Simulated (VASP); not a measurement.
# Ti12H (a cell with a defect) in VASP: notebook

The runs below take Ti12H (a cell with a defect) through single point, with PBE.

Program: VASP 6.6.1. These are calculated values, not measurements. Logs are shortened: lines on timing, memory, paths and dates and some standing lists are left out, and cuts for length are marked.

### 1 The cell of the first run

The cell holds a defect, 13 atoms: a = 5.900 Å, b = 8.850 Å, c = 4.685 Å, α = 90.00°, β = 90.00°, γ = 120.00°.

### 2 Single point, PBE

File INCAR:

```
SYSTEM = Ti12H
PREC = Accurate
ENCUT = 520
EDIFF = 1E-6
ISMEAR = -1
SIGMA = 0.15
LREAL = .False.
LASPH = .True.
NELM = 80
ALGO = Normal
ISIF = 2
LWAVE = .False.
LCHARG = .True.
GGA = PE
LELF = .True.
LVHAR = .True.
NBANDS = 84
```

File KPOINTS:

```
regular mesh
0
Gamma
  4 3 5
  0 0 0
```

File POSCAR:

```
Ti12H
1.0
    5.9000000000      0.0000000000      0.0000000000
   -4.4250000000      7.6643250000      0.0000000000
    0.0000000000      0.0000000000      4.6846000000
Ti H
12 1
Direct
    0.0009264192      0.0018291239      0.0017659992
    0.1674107006      0.2224549455      0.4996213124
   -0.0021848163      0.3319140303     -0.0007240746
    0.1611725049      0.5479617579      0.5025009606
   -0.0159614650      0.6609017754     -0.0025186782
    0.1630544909      0.8931207902      0.5036342484
    0.5067802887      0.0094835488     -0.0015856210
    0.6671401667      0.2238775104      0.4984237715
    0.5012825557      0.3342384359     -0.0032914230
    0.6638205724      0.5521738705      0.4977722751
    0.5070566784      0.6613623509     -0.0024817487
    0.6764776790      0.8934502386      0.5036024420
    0.3326136043      0.7769620939      0.4494481919
```

Potentials or basis: VASP PAW PBE potentials, release 64 (Ti_sv, H).

Run with:

```sh
> cat potpaw_PBE.64/Ti_sv/POTCAR potpaw_PBE.64/H/POTCAR > POTCAR
> mpirun -np 1 vasp_std > vasp.out
```

OUTCAR:

```text
SYSTEM = Ti12H
   PREC = Accurate
   ENCUT = 520
   EDIFF = 1E-6
   ISMEAR = -1
   LREAL = .False.
   LASPH = .True.
   NELM = 80
   ISIF = 2
   GGA = PE

 ion  position               nearest neighbor table
   1  0.001  0.002  0.002-  12 2.86   6 2.86  12 2.88   6 2.88   2 2.88   2 2.90
   2  0.167  0.222  0.500-   1 2.88   9 2.89   3 2.90   1 2.90   3 2.90   4 2.90   6 2.90  12 2.90
                             9 2.91
   3  0.998  0.332  0.999-   4 2.86   7 2.88   4 2.88   8 2.88   8 2.89   2 2.90   2 2.90
   4  0.161  0.548  0.503-  13 1.77   3 2.86   3 2.88   8 2.89   2 2.90  11 2.92   5 2.92
   5  0.984  0.661  0.997-  11 2.82  10 2.86  10 2.86   9 2.87   4 2.92   6 2.92
   6  0.163  0.893  0.504-  13 1.77   1 2.86  12 2.87   1 2.88   2 2.90   7 2.91   5 2.92
   7  0.507  0.009  0.998-   8 2.86   8 2.86   3 2.88   9 2.89   6 2.91  12 2.91
   8  0.667  0.224  0.498-   7 2.86   7 2.86   9 2.88   3 2.88   3 2.89   4 2.89   9 2.90  10 2.92

   9  0.501  0.334  0.997-   5 2.87  10 2.87  11 2.88  10 2.88   8 2.88   2 2.89   7 2.89   8 2.90
                             2 2.91
  10  0.664  0.552  0.498-   5 2.86  11 2.86   5 2.86  11 2.86   9 2.87   9 2.88   8 2.92
  11  0.507  0.661  0.998-   5 2.82  10 2.86  10 2.86   9 2.88   4 2.92  12 2.92
  12  0.676  0.893  0.504-  13 1.78   1 2.86   6 2.87   1 2.88   2 2.90   7 2.91  11 2.92
  13  0.333  0.777  0.449-   4 1.77   6 1.77  12 1.78

  LATTYP: Found a simple monoclinic cell.
 ALAT       =     5.9000000000
 B/A-ratio  =     0.7940000000
 C/A-ratio  =     1.3228756849
 COS(beta)  =    -0.1889822323

  Lattice vectors:

 A1 = (   5.9000000000,   0.0000000000,   0.0000000000)
 A2 = (   0.0000000000,   0.0000000000,   4.6846000000)
 A3 = (  -1.4750000000,  -7.6643250000,   0.0000000000)

Analysis of symmetry for initial positions (statically):
=====================================================================
 Subroutine PRICEL returns:
 Original cell was already a primitive cell.

 Routine SETGRP: Setting up the symmetry group for a
 simple monoclinic supercell.

 Subroutine GETGRP returns: Found  1 space group operations
 (whereof  1 operations were pure point group operations)
 out of a pool of  4 trial point group operations.

The static configuration has the point symmetry C_1 .

Analysis of symmetry for dynamics (positions and initial velocities):
=====================================================================
 Subroutine PRICEL returns:
 Original cell was already a primitive cell.

 Routine SETGRP: Setting up the symmetry group for a
 simple monoclinic supercell.

 Subroutine GETGRP returns: Found  1 space group operations
 (whereof  1 operations were pure point group operations)
 out of a pool of  4 trial point group operations.

The dynamic configuration has the point symmetry C_1 .

 Subroutine INISYM returns: Found  1 space group operations
 (whereof  1 operations are pure point group operations),
 and found     1 'primitive' translations

----------------------------------------------------------------------------------------

                                     Primitive cell

  volume of cell :     211.8354

  direct lattice vectors                    reciprocal lattice vectors
     5.900000000  0.000000000  0.000000000     0.169491525  0.097855976  0.000000000
    -4.425000000  7.664325000  0.000000000     0.000000000  0.130474634  0.000000000
     0.000000000  0.000000000  4.684600000     0.000000000  0.000000000  0.213465397

  length of vectors
     5.900000000  8.850000153  4.684600000     0.195711955  0.130474634  0.213465397

  position of ions in fractional coordinates (direct lattice)
     0.000926419  0.001829124  0.001765999
     0.167410701  0.222454945  0.499621312
     0.997815184  0.331914030  0.999275925
     0.161172505  0.547961758  0.502500961
     0.984038535  0.660901775  0.997481322
     0.163054491  0.893120790  0.503634248
     0.506780289  0.009483549  0.998414379
     0.667140167  0.223877510  0.498423772
     0.501282556  0.334238436  0.996708577
     0.663820572  0.552173870  0.497772275
     0.507056678  0.661362351  0.997518251
     0.676477679  0.893450239  0.503602442
     0.332613604  0.776962094  0.449448192

  ion indices of the primitive-cell ions
   primitive index   ion index
                 1           1
                 2           2
                 3           3
                 4           4
                 5           5
                 6           6
                 7           7
                 8           8
                 9           9
                10          10
                11          11
                12          12
                13          13

----------------------------------------------------------------------------------------

 KPOINTS: regular mesh

Automatic generation of k-mesh.
 Grid dimensions read from file:
 generate k-points for:    4    3    5

 Generating k-lattice:

  Cartesian coordinates                     Fractional coordinates (reciprocal lattice)
     0.042372881  0.024463994  0.000000000     0.250000000  0.000000000  0.000000000
     0.000000000  0.043491545  0.000000000     0.000000000  0.333333333  0.000000000
     0.000000000  0.000000000  0.042693079     0.000000000  0.000000000  0.200000000

  Length of vectors
     0.048927989  0.043491545  0.042693079

  Shift w.r.t. Gamma in fractional coordinates (k-lattice)
     0.000000000  0.000000000  0.000000000

 Subroutine IBZKPT returns following result:
 ===========================================

 Found     31 irreducible k-points:

 Following reciprocal coordinates:
            Coordinates               Weight
  0.000000  0.000000  0.000000      1.000000
  0.250000  0.000000  0.000000      2.000000
  0.500000  0.000000  0.000000      1.000000
  0.000000  0.333333  0.000000      2.000000
  0.250000  0.333333  0.000000      2.000000
  0.500000  0.333333  0.000000      2.000000
[... 16 lines left out ...]
  0.500000  0.000000  0.400000      2.000000
  0.000000  0.333333  0.400000      2.000000
 [... further k-points ...]
   k-points           NKPTS =     31   k-points in BZ     NKDIM =     31   number of bands    NBANDS=     84
   number of dos      NEDOS =    301   number of ions     NIONS =     13
   total plane-waves  NPLWV = 120960
   dimension x,y,z NGX =    48 NGY =   70 NGZ =   36
   dimension x,y,z NGXF=    96 NGYF=  140 NGZF=   72
   ions per type =              12   1
   NGX,Y,Z   is equivalent  to a cutoff of  13.53, 13.15, 12.78 a.u.
   NGXF,Y,Z  is equivalent  to a cutoff of  27.05, 26.30, 25.55 a.u.
 SYSTEM =  Ti12H
   PREC   = accura    normal or accurate (medium, high low for compatibility)
   ISTART =      0    job   : 0-new  1-cont  2-samecut
   ICHARG =      2    charge: 1-file 2-atom 10-const
   ISPIN  =      1    spin polarized calculation?
   LNONCOLLINEAR =      F non collinear calculations
   LSORBIT =      F    spin-orbit coupling
   LASPH  =      T    aspherical Exc in radial PAW
   ENCUT  =  520.0 eV  38.22 Ry    6.18 a.u.  10.97 16.46  8.71*2*pi/ulx,y,z
   NELM   =     80;   NELMIN=  2; NELMDL= -5     # of ELM steps
   EDIFF  = 0.1E-05   stopping-criterion for ELM
   LREAL  =      F    real-space projection
   EDIFFG = 0.1E-04   stopping-criterion for IOM
   NSW    =      0    number of steps for IOM
   IBRION =     -1    ionic relax: 0-MD 1-quasi-New 2-CG
   NFREE  =      0    steps in history (QN), initial steepest desc. (CG)
   ISIF   =      2    stress and relaxation
   ISYM   =      2    0-nonsym 1-usesym 2-fastsym
   POTIM  = 0.5000    time-step for ionic-motion
   TEBEG  =    0.0;   TEEND  =   0.0 temperature during run
   PSTRESS=    0.0 pullay stress
   NELECT =     145.0000    total number of electrons
   NUPDOWN=      -1.0000    fix difference up-down
   EMIN   =  10.00;   EMAX   =-10.00  energy-range for DOS
   EFERMI =   0.00;   METHOD = LEGACY
   ISMEAR =    -1;   SIGMA  =   0.15  broadening in eV -4-tet -1-fermi 0-gaus
   EFERMI_NEDOS =   21; number of points for ismear=-14 and -15
   IALGO  =     38    algorithm
   IMIX   =      4    mixing-type and parameters
     AMIX     =   0.40;   BMIX     =  1.00
     AMIX_MAG =   1.60;   BMIX_MAG =  1.00
  volume/ion in A,a.u.               =      16.30       109.96
  Fermi-wavevector in a.u.,A,eV,Ry     =   1.442773  2.726446 28.321806  2.081594
  Thomas-Fermi vector in A             =   2.561256
   LORBIT       =      0    0 simple, 1 ext, 2 COOP (PROOUT), +10 PAW based schemes
   GGA     = PE    functional components
   LHFCALC =     F    Hartree Fock is set to
   AEXX    =    0.0000 exact exchange contribution
   IVDW    =     0    specifies the selected vdW correction
   LEPSILON=     F    determine dielectric tensor
   LRPA    =     F    only Hartree local field effects (RPA)
 non-spin polarized calculation
  energy-cutoff  :      520.00
  volume of cell :      211.84
 maximum number of plane-waves:      5724
 NGX is ok and might be reduce to    48
   NGX = 21   NGY = 33   NGZ = 17

 number of electron     145.0000003 magnetization

 Free energy of the ion-electron system (eV)
  ---------------------------------------------------
  ext. energy  EPLUGINS =         0.00000000
  ---------------------------------------------------
  free energy    TOTEN  =       -97.81713655 eV

  energy without entropy =      -96.64116195  energy(sigma->0) =      -97.22914925

 E-fermi :   8.1769     XC(G=0): -11.4663

 val. band max:        8.1754115971   @ k =  -0.2500   0.0000   0.2000
 cond. band min:       8.1806466849   @ k =   0.0000  -0.3333   0.4000
 fundamental gap:      0.0052350878
 Fermi energy:         8.1769026555

 k-point     1 :       0.0000    0.0000    0.0000
  band No.  band energies     occupation
      1     -48.6349      2.00000
      2     -48.5851      2.00000
      3     -48.5552      2.00000
      4     -48.5382      2.00000
      5     -48.5084      2.00000
      6     -48.4900      2.00000
[... 2077 lines left out ...]
     83       9.1155      0.00382
     84       9.1830      0.00244

 [... further k-points ...]

------------------------ aborting loop because EDIFF is reached ----------------------------------------

  FORCE on cell =-STRESS in cart. coord.  units (eV):
  Direction    XX          YY          ZZ          XY          YZ          ZX
  --------------------------------------------------------------------------------------
  -------------------------------------------------------------------------------------
  Total        0.9839374      1.2262033      0.7500885      0.0279129      0.0091677      0.0008396
  in kB        7.4418275      9.2741609      5.6731550      0.2111140      0.0693384      0.0063498
  external PRESSURE =       7.4630478 kB  Pullay stress =       0.0000000 kB

 VOLUME and BASIS-vectors are now :
 -----------------------------------------------------------------------------
  energy-cutoff  :      520.00
  volume of cell :      211.84
      direct lattice vectors                 reciprocal lattice vectors
     5.900000000  0.000000000  0.000000000     0.169491525  0.097855976  0.000000000
    -4.425000000  7.664325000  0.000000000     0.000000000  0.130474634  0.000000000
     0.000000000  0.000000000  4.684600000     0.000000000  0.000000000  0.213465397

 POSITION                                       TOTAL-FORCE (eV/Angst)
 -----------------------------------------------------------------------------------
     -0.00263      0.01402      0.00827         0.006337     -0.009909      0.059231
      0.00336      1.70497      2.34053         0.001901      0.010239      0.036225
      4.41839      2.54390      4.68121         0.006212     -0.000267      0.029324
     -1.47381      4.19976      2.35402        -0.000163     -0.020189      0.076146
      2.88134      5.06537      4.67280        -0.000393      0.002082      0.005453
     -2.99004      6.84517      2.35933        -0.021458     -0.000607      0.086997
      2.94804      0.07269      4.67717        -0.004419      0.006449      0.017407
      2.94547      1.71587      2.33492        -0.000822      0.000246      0.019735
      1.47856      2.56171      4.66918        -0.009557      0.008432     -0.009300
      1.47317      4.23204      2.33186         0.000180      0.000837      0.015094
      0.06511      5.06890      4.67297        -0.000947      0.002186      0.005456
      0.03770      6.84769      2.35918         0.017723      0.004605      0.085648
     -1.47564      5.95489      2.10548         0.005407     -0.004105     -0.427418
 -----------------------------------------------------------------------------------
    total drift:                                0.000158      0.000174     -0.000046

  FREE ENERGIE OF THE ION-ELECTRON SYSTEM (eV)
  ---------------------------------------------------
  free  energy   TOTEN  =       -97.8171365548 eV

  energy  without entropy=      -96.6411619487  energy(sigma->0) =      -97.22914925
```

Run time: 16 min. Hardware: 1 thread of Intel Xeon 6975P-C (Granite Rapids), shared host; peak memory 0.58 GiB.

Results:

* Free energy: -97.8171 eV
* Pressure: 0.7 GPa
* Largest force: 0.427 eV/Å
* Band gap on the k mesh: zero (an odd number of electrons rules out a gap without spin polarisation)

Forces on the atoms (eV/Å):
```
Ti   0.006 -0.010  0.059
Ti   0.002  0.010  0.036
Ti   0.006  0.000  0.029
Ti   0.000 -0.020  0.076
Ti   0.000  0.002  0.005
Ti  -0.021 -0.001  0.087
Ti  -0.004  0.006  0.017
Ti  -0.001  0.000  0.020
Ti  -0.010  0.008 -0.009
Ti   0.000  0.001  0.015
Ti  -0.001  0.002  0.005
Ti   0.018  0.005  0.086
H    0.005 -0.004 -0.427
```

Caveat: the highest band is partly filled, so the run has too few bands.

[end of part 1 of 3]
